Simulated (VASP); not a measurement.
All values below come from PBEsol GGA, VASP's PBE PAW potentials (set 64) (plane waves; VASP).

VASP input:

### POSCAR
```
SnS2 monolayer
1
    3.6448339482     0.0000000000    -0.0000000000
   -1.8224169741     3.1565190418    -0.0000000000
   -0.0000000000     0.0000000000    19.4220645769
S Sn
2 1
Direct
  0.6666670000   0.3333330000   0.4241131839
  0.3333330000   0.6666670000   0.5758868161
  0.0000000000   0.0000000000   0.5000000000
```

**INCAR**
```
! general
SYSTEM  = SnS2 monolayer
PREC    = Normal
ENCUT   = 400   ! plane-wave cut-off (eV)
LREAL   = .FALSE.   ! projection in real space or not
LASPH   = .TRUE.

! electronic loop
EDIFF   = 1E-6   ! SCF stop (eV)
NELM    = 100
NELMIN  = 4
ALGO    = Normal
LMAXMIX = 4

! smearing
ISMEAR  = 0   ! Gaussian
SIGMA   = 0.05

! functional
GGA     = PS   ! PBEsol

! output
LWAVE   = .FALSE.
LCHARG  = .FALSE.
LORBIT  = 11   ! lm-projected
LVHAR   = .TRUE.
```

File KPOINTS:
```
Automatic
0
gamma
12 12 1
0 0 0
```

POTCAR, in this order: S Sn_d (PBE.64 set). Program: vasp_std. Read from the step before: WAVECAR.

The run wrote:

**OSZICAR**
```
       N       E                     dE             d eps       ncg     rms          rms(c)
DAV:   1    -0.142422143609E+02   -0.14242E+02   -0.11985E-03   739   0.501E-01    0.349E-02
DAV:   2    -0.142421902748E+02    0.24086E-04   -0.80148E-05   901   0.716E-02    0.586E-03
DAV:   3    -0.142421839816E+02    0.62932E-05   -0.13720E-05   896   0.231E-02    0.524E-03
DAV:   4    -0.142421809124E+02    0.30693E-05   -0.27358E-06   824   0.103E-02    0.165E-03
DAV:   5    -0.142421795336E+02    0.13788E-05   -0.82051E-07   729   0.499E-03    0.991E-04
DAV:   6    -0.142421805241E+02   -0.99050E-06   -0.23968E-07   531   0.277E-03
   1 F= -.14242181E+02 E0= -.14242181E+02  d E =-.342716E-17
```

OUTCAR:
```
------------------------ aborting loop because EDIFF is reached ----------------------------------------
  FORCE on cell =-STRESS in cart. coord.  units (eV):
  Direction    XX          YY          ZZ          XY          YZ          ZX
  --------------------------------------------------------------------------------------
  Total        0.0059015      0.0059015      0.0054329      0.0000000     -0.0000000      0.0000000
  in kB        0.0423145      0.0423145      0.0389545      0.0000000     -0.0000000      0.0000000
  external PRESSURE =       0.0411945 kB  Pullay stress =       0.0000000 kB
  volume of cell :      223.45
      direct lattice vectors                 reciprocal lattice vectors
     3.644833948  0.000000000  0.000000000     0.274360921  0.158402339  0.000000000
    -1.822416974  3.156519042  0.000000000     0.000000000  0.316804678  0.000000000
     0.000000000  0.000000000 19.422064577     0.000000000  0.000000000  0.051487832
  FREE ENERGIE OF THE ION-ELECTRON SYSTEM (eV)
  ---------------------------------------------------
  free  energy   TOTEN  =       -14.2421805241 eV

  energy  without entropy=      -14.2421805241  energy(sigma->0) =      -14.24218052

 total charge

# of ion       s       p       d       tot
------------------------------------------
    1        1.358   2.319   0.000   3.677
    2        1.358   2.319   0.000   3.677
    3        1.018   1.061  10.151  12.229
--------------------------------------------------
tot          3.735   5.698  10.151  19.584
```
(Selected blocks of OUTCAR.)

**OUTCAR**
```
 val. band max:       -3.3337372767   @ k =   0.1667  -0.0000   0.0000

 cond. band min:      -1.7961375297   @ k =   0.5000  -0.0000   0.0000


 Fermi energy:        -3.0444032136

 k-point     1 :       0.0000    0.0000    0.0000
  band No.  band energies     occupation
      1     -24.0191      2.00000
      2     -24.0191      2.00000
      3     -23.9743      2.00000
      4     -23.9462      2.00000
      5     -23.9462      2.00000
      6     -16.8901      2.00000
      7     -15.0673      2.00000
      8      -8.3115      2.00000
      9      -4.2372      2.00000
     10      -3.8198      2.00000
     11      -3.8198      2.00000
     12      -3.4216      2.00000
     13      -3.4216      2.00000
     14      -0.8436      0.00000
     15       0.4254      0.00000
     16       2.0948      0.00000
     17       2.0948      0.00000

 k-point     2 :       0.0833   -0.0000    0.0000
  band No.  band energies     occupation
      1     -24.0235      2.00000
      2     -24.0147      2.00000
      3     -23.9710      2.00000
      4     -23.9493      2.00000
      5     -23.9460      2.00000
      6     -16.8114      2.00000
      7     -15.0082      2.00000
      8      -8.3258      2.00000
      9      -4.4300      2.00000
     10      -4.1900      2.00000
     11      -4.0556      2.00000
     12      -3.7350      2.00000
     13      -3.3508      2.00000
     14      -0.5350      0.00000
     15       0.8451      0.00000
     16       1.9476      0.00000
     17       2.2751      0.00000

 k-point     3 :       0.1667   -0.0000    0.0000
  band No.  band energies     occupation
      1     -24.0369      2.00000
      2     -24.0036      2.00000
      3     -23.9637      2.00000
      4     -23.9545      2.00000
      5     -23.9443      2.00000
      6     -16.5790      2.00000
      7     -14.8442      2.00000
      8      -8.4221      2.00000
      9      -5.5008      2.00000
     10      -4.4922      2.00000
     11      -4.4455      2.00000
...
```

Unless said otherwise, spin-orbit coupling is left out, though it shifts the bands of the heavy elements here.

The cell is a sheet with vacuum, built from SnS2 (1T layered).
